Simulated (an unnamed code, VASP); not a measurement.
# Cross-check of HfTe2 between VASP and the unnamed code

Aim: how closely do two programs agree when they are given the same cell, functional and k mesh? The cell is generated by rule, not measured, and may not be a known phase. The cell is taken from a series of runs on this material, whose earlier steps may have relaxed, scaled, displaced or heated it; both programs get it as it stands.

Program: the unnamed code. Level of theory: plane waves, with VASP 6.6.1 beside it; PBEsol. Results are calculated unless marked as measured.

The structure was built from a prototype and need not be the compound's stable phase.

## Step 1: The starting structure

It takes space group I4_1/acd (No. 142, tetragonal). Conventional cell: a = 6.988 Å, b = 6.988 Å, c = 13.977 Å, α = 90.00°, β = 90.00°, γ = 90.00°. Nearest to Hf lie 8 Te at 2.95 to 3.11 Å. Nearest to Te lie 4 Hf at 2.95 to 3.11 Å. Farther neighbours and most contacts between anions are not listed.

As a file:

```cif
data_structure
_symmetry_space_group_name_H-M 'I4_1/acd:1'
_symmetry_Int_Tables_number 142
_cell_length_a 6.9884
_cell_length_b 6.9884
_cell_length_c 13.9768
_cell_angle_alpha 90.000
_cell_angle_beta 90.000
_cell_angle_gamma 90.000
_cell_volume 682.59
loop_
_atom_site_label
_atom_site_type_symbol
_atom_site_symmetry_multiplicity
_atom_site_Wyckoff_symbol
_atom_site_fract_x
_atom_site_fract_y
_atom_site_fract_z
_atom_site_occupancy
Hf1 Hf 8 a 0.50000 0.50000 0.00000 1
Te1 Te 16 e 0.75000 0.72997 0.62500 1
```

## Step 2: VASP: relaxation of cell and atoms, PBEsol

The relaxed volume is the usual yardstick between codes: in a stiff, nearly cubic crystal its relative difference is about their pressure difference at one cell divided by the bulk modulus.

Lines of VASP's logs that name or quote its potential files are left out.

File INCAR:

```
SYSTEM = HfTe2
PREC = Accurate
ENCUT = 500
EDIFF = 1E-07
NELM = 120
ISMEAR = 1
SIGMA = 0.2
LREAL = .FALSE.
ALGO = Normal
GGA = PS
NBANDS = 56
LASPH = .TRUE.
LORBIT = 11
LWAVE = .FALSE.
LCHARG = .FALSE.
ISIF = 3
IBRION = 2
NSW = 80
EDIFFG = -0.005
GGA_COMPAT = .FALSE.
NELMIN = 4
KPAR = 2
```

File POSCAR:

```
HfTe2
1.0
    0.0000000000      0.0000000000     -6.9883850000
    6.9883850000      0.0000000000      0.0000000000
    3.4941920000     -6.9883850000     -3.4941920000
Hf Te
4 8
Direct
    0.5000000000      0.5000001430      0.9999997855
    1.0000000000      0.0000001430      0.9999997855
    0.2500000000      0.7500001430      0.4999997855
    0.7500000000      0.2500001430      0.4999997855
    0.6250000000      0.6450333839      0.2499997855
    0.1250000000      0.1049669021      0.2499997855
    0.3549667591      0.8750001430      0.7499997855
    0.8950332409      0.3750001430      0.7499997855
    0.3950332409      0.3750001430      0.7499997855
    0.8549667591      0.8750001430      0.7499997855
    0.1250000000      0.6049669021      0.2499997855
    0.6250000000      0.1450333839      0.2499997855
```

File KPOINTS:

```
Automatic mesh
0
Gamma
6 6 6
0 0 0
```

The projector-augmented-wave data sets are Hf_pv and Te (PBE family, release 64).

The run is started by

```
mpirun -np 2 vasp_std
```

Numbers of over 12 decimals in the logs are rounded to 6 here.

Log:

```text
[banner, memory and clock lines left out]
running    2 mpi-ranks, on    1 nodes
 distrk:  each k-point on    1 cores,    2 groups
 distr:  one band on    1 cores,    1 groups

 POSCAR found type information on POSCAR HfTe
 POSCAR found :  2 types and      12 ions
|                                                                             |
|               ----> ADVICE to this user running VASP <----                  |
|                                                                             |
|     You enforced a specific xc type in the INCAR file but a different       |
|     [... a line on the potential file left out ...]
|     I HOPE YOU KNOW WHAT YOU ARE DOING!                                     |
|                                                                             |

 LDA part: xc-table for (Slater+PW92), standard interpolation
 POSCAR, INCAR and KPOINTS ok, starting setup
 FFT: planning ... GRIDC
 FFT: planning ... GRID_SOFT
 FFT: planning ... GRID
 WAVECAR not read
 entering main loop
       N       E                     dE             d eps       ncg     rms          rms(c)
DAV:   1     0.449508036357E+03    0.44951E+03   -0.38954E+04  3776   0.132E+03
DAV:   2    -0.361350643486E+02   -0.48564E+03   -0.46918E+03  4048   0.277E+02
DAV:   3    -0.780518945225E+02   -0.41917E+02   -0.40742E+02  4136   0.609E+01
DAV:   4    -0.795356599160E+02   -0.14838E+01   -0.14739E+01  4104   0.124E+01
DAV:   5    -0.795918018670E+02   -0.56142E-01   -0.56094E-01  4696   0.236E+00    0.685E+01
DAV:   6    -0.755058577755E+02    0.40859E+01   -0.19947E+01  3960   0.953E+00    0.504E+01
DAV:   7    -0.753551851589E+02    0.15067E+00   -0.11564E+00  3976   0.360E+00    0.533E+00
DAV:   8    -0.753504036151E+02    0.47815E-02   -0.59917E-02  4304   0.717E-01    0.165E+00
DAV:   9    -0.753496268659E+02    0.77675E-03   -0.60464E-03  4024   0.240E-01    0.565E-01
DAV:  10    -0.753495774062E+02    0.49460E-04   -0.70415E-04  4168   0.975E-02    0.223E-01
DAV:  11    -0.753496027742E+02   -0.25368E-04   -0.95187E-05  4024   0.289E-02    0.474E-02
DAV:  12    -0.753496097249E+02   -0.69507E-05   -0.19868E-05  4496   0.118E-02    0.989E-03
DAV:  13    -0.753496115034E+02   -0.17785E-05   -0.27790E-06  4328   0.452E-03    0.622E-03
DAV:  14    -0.753496116107E+02   -0.10732E-06   -0.98792E-07  3720   0.296E-03    0.427E-03
DAV:  15    -0.753496116768E+02   -0.66068E-07   -0.63520E-08  2392   0.763E-04
   1 F= -.75349612E+02 E0= -.75356503E+02  d E =-.753496E+02
[...]
2 F= -.75350020E+02 E0= -.75356912E+02  d E =-.408016E-03
[...]
3 F= -.75350341E+02 E0= -.75357235E+02  d E =-.729110E-03
[...]
4 F= -.75350634E+02 E0= -.75357500E+02  d E =-.293212E-03
[...]
5 F= -.75351340E+02 E0= -.75358105E+02  d E =-.998736E-03
[...]
6 F= -.75352023E+02 E0= -.75358530E+02  d E =-.168191E-02
[...]
7 F= -.75352293E+02 E0= -.75358775E+02  d E =-.269815E-03
 ZBRENT: can't locate minimum, use default step
 trial-energy change:   -0.000270  1 .order   -0.000270   -0.000298   -0.000242
 step:   1.4745(harm=  1.9632)  dis= 0.00549  next Energy=   -75.352815 (dE=-0.792E-03)
 bond charge predicted
       N       E                     dE             d eps       ncg     rms          rms(c)
DAV:   1    -0.753527414185E+02   -0.44889E-03   -0.90521E-02  3400   0.101E+00    0.180E-01
DAV:   2    -0.753528847949E+02   -0.14338E-03   -0.41888E-03  4104   0.192E-01    0.770E-02
DAV:   3    -0.753528109025E+02    0.73892E-04   -0.14686E-04  4576   0.417E-02    0.502E-02
DAV:   4    -0.753527699913E+02    0.40911E-04   -0.55979E-05  4192   0.261E-02    0.162E-02
DAV:   5    -0.753527691193E+02    0.87202E-06   -0.78947E-06  4472   0.873E-03    0.107E-02
DAV:   6    -0.753527690571E+02    0.62233E-07   -0.15175E-07  2672   0.155E-03
   8 F= -.75352769E+02 E0= -.75359185E+02  d E =-.746359E-03
 curvature:  -2.90 expect dE=-0.857E-04 dE for cont linesearch -0.447E-04
 trial: gam=-0.15007 g(F)=  0.556E-05 g(S)=  0.240E-04 ort = 0.201E-03 (trialstep = 0.590E+00)
 search vector abs. value=  0.284E-04
 reached required accuracy - stopping structural energy minimisation
```

From OUTCAR (step 2):

```text
ion  position               nearest neighbor table
   1  0.500  0.500  1.000-   9 2.95  12 2.95  11 2.95  10 2.95   5 3.11   7 3.11   8 3.11   6 3.11

  LATTYP: Found a body centered tetragonal cell.
 ALAT       =     6.9883850000
 C/A-ratio  =     2.0000000000

 Subroutine GETGRP returns: Found 16 space group operations
 (whereof  4 operations were pure point group operations)

The static configuration has the point symmetry S_4 .
 The point group associated with its full space group is D_4h.

 Found     30 irreducible k-points:

   k-points           NKPTS =     30   k-points in BZ     NKDIM =     30   number of bands    NBANDS=     56

   dimension x,y,z NGX =    54 NGY =   54 NGZ =   64
   dimension x,y,z NGXF=   108 NGYF=  108 NGZF=  128

   ENCUT  =  500.0 eV  36.75 Ry    6.06 a.u.  12.74 12.74 15.61*2*pi/ulx,y,z

   NELECT =      88.0000    total number of electrons

 k-points in reciprocal lattice and weights: Automatic mesh
   0.00000000  0.00000000  0.00000000       0.005
   0.16666667  0.00000000  0.00000000       0.037
   0.33333333  0.00000000  0.00000000       0.037
   0.50000000  0.00000000  0.00000000       0.019
   0.16666667  0.16666667  0.00000000       0.037
   0.33333333  0.16666667  0.00000000       0.074
   0.50000000  0.16666667  0.00000000       0.074
  -0.33333333  0.16666667  0.00000000       0.074
  -0.16666667  0.16666667  0.00000000       0.019
[...]
-0.16666667 -0.16666667  0.33333333       0.019
   0.00000000  0.00000000  0.50000000       0.005

 average (electrostatic) potential at core
       1 -36.9834       2 -36.9834       3 -36.9834       4 -36.9834       5 -87.8215
       6 -87.8215       7 -87.8215       8 -87.8215       9 -87.8215      10 -87.8215
      11 -87.8215      12 -87.8215

 E-fermi :   6.5020

 k-point     1 :       0.0000    0.0000    0.0000
  band No.  band energies     occupation
    ...
     40       6.1083      2.01768
     41       6.1083      2.01768
     42       6.1872      2.04851
     43       6.3573      1.93570
     44       6.5220      0.83212
     45       6.5658      0.48973
     46       6.7678     -0.06802
     47       7.2633     -0.00000
     48       7.2814     -0.00000
     49       7.3169     -0.00000
    ...

 k-point     2 :       0.1667    0.0000    0.0000
  band No.  band energies     occupation
    ...
     39       5.2793      2.00000
     40       5.5777      2.00000
     41       5.7964      2.00001
     42       6.0745      2.00999
     43       6.4951      1.05846
     44       6.6104      0.21551
     45       6.8067     -0.05318
     46       6.8320     -0.04157
     47       7.1470     -0.00005
     48       7.1877     -0.00001
    ...

 k-point     3 :       0.3333    0.0000    0.0000
  band No.  band energies     occupation
    ...
     40       5.2258      2.00000
     41       5.6902      2.00000
     42       5.9516      2.00070
     43       6.1547      2.03398
     44       6.5156      0.88488
     45       6.6977     -0.04543
     46       6.8635     -0.02830
     47       6.9309     -0.00975
     48       6.9935     -0.00279
     49       7.0879     -0.00028
    ...

  Total        0.0442076     -0.0453825      0.0442076     -0.0000000      0.0000000      0.0000000
  in kB        0.2067112     -0.2122052      0.2067112     -0.0000000      0.0000000      0.0000000
  external PRESSURE =       0.0670724 kB  Pullay stress =       0.0000000 kB

  energy-cutoff  :      500.00
  volume of cell :      342.64
      direct lattice vectors                 reciprocal lattice vectors
     0.000000000  0.000000001 -6.995258905    -0.000000000  0.071405932 -0.142953965
     6.995258905  0.000000001 -0.000000000     0.142953965  0.071405932  0.000000000
     3.497628951 -7.002218314 -3.497628951     0.000000000 -0.142811885 -0.000000000

 POSITION                                       TOTAL-FORCE (eV/Angst)
 -----------------------------------------------------------------------------------
      6.99526     -7.00222     -6.99526        -0.000000      0.000000     -0.000000
      3.49763     -7.00222    -10.49289        -0.000000      0.000000     -0.000000
      6.99526     -3.50111     -3.49763        -0.000000     -0.000000     -0.000000
      3.49763     -3.50111     -6.99526        -0.000000     -0.000000     -0.000000
      5.40637     -1.75055     -5.24644         0.003796      0.000000     -0.000000
      1.58889     -1.75055     -1.74881        -0.003796     -0.000000     -0.000000
      8.74407     -5.25166     -5.08652        -0.000000     -0.000000      0.003796
      5.24644     -5.25166     -8.90400        -0.000000      0.000000     -0.003796
      5.24644     -5.25166     -5.40637        -0.000000      0.000000     -0.003796
      8.74407     -5.25166     -8.58415        -0.000000     -0.000000      0.003796
      5.08652     -1.75055     -1.74881        -0.003796     -0.000000     -0.000000
      1.90874     -1.75055     -5.24644         0.003796      0.000000     -0.000000
 -----------------------------------------------------------------------------------
    total drift:                               -0.000350     -0.001368     -0.000717

  FREE ENERGIE OF THE ION-ELECTRON SYSTEM (eV)
  ---------------------------------------------------
  free  energy   TOTEN  =       -75.3527690571 eV

  energy  without entropy=      -75.3720183799  energy(sigma->0) =      -75.35918550

 reached required accuracy - stopping structural energy minimisation

 total charge
# of ion       s       p       d       tot
------------------------------------------
    1        0.308   6.317   1.448   8.073
    2        0.308   6.317   1.448   8.073
    3        0.308   6.317   1.448   8.073
    4        0.308   6.317   1.448   8.073
    5        1.380   2.013   0.046   3.439
    6        1.380   2.013   0.046   3.439
    7        1.380   2.013   0.046   3.439
    8        1.380   2.013   0.046   3.439
    9        1.380   2.013   0.046   3.439
   10        1.380   2.013   0.046   3.439
   11        1.380   2.013   0.046   3.439
   12        1.380   2.013   0.046   3.439
--------------------------------------------------
tot         12.271  41.375   6.159  59.804

[... 3 further parts left out ...]
```

CONTCAR:

```
HfTe2
   1.00000000000000
     0.0000000000000001    0.0000000009896639   -6.9952589046607319
     6.9952589046607319    0.0000000009896639   -0.0000000000000001
     3.4976289508488296   -7.0022183144546046   -3.4976289508488296
  Hf              Te
     4     8
Direct
     0.5000000000000000    0.5000001430000012    0.9999997855000018
     1.0000000000000000    0.0000001430000012    0.9999997855000018
     0.2500000000000000    0.7500001430000012    0.4999997855000018
     0.7500000000000000    0.2500001430000012    0.4999997855000018
     0.6249999999999150    0.6478617187548407    0.2499997855001718
     0.1250000000000850    0.1021385672451617    0.2499997854998318
     0.3521384242451606    0.8750001430000862    0.7499997854998318
     0.8978615757548395    0.3750001429999162    0.7499997855001718
     0.3978615757548394    0.3750001429999162    0.7499997855001718
     0.8521384242451605    0.8750001430000862    0.7499997854998318
     0.1250000000000850    0.6021385672451617    0.2499997854998318
     0.6249999999999150    0.1478617187548406    0.2499997855001718
```

(Continued in part 2 of 2.)

[Lines on the potential files, build, host, timing and source positions are cut from VASP's logs without a mark.]

[Logs are printed without paths, hosts, clocks, repeated set-up lines and the standing remarks that a program may print on its own settings, such as how far it seeks lower states.]

[Hosts, paths, dates, database ids (printed as entryN), source tags and the programs' standing remarks are cut or masked in the printed files.]

[VASP runs that did not converge can be left out without a line of their own.]
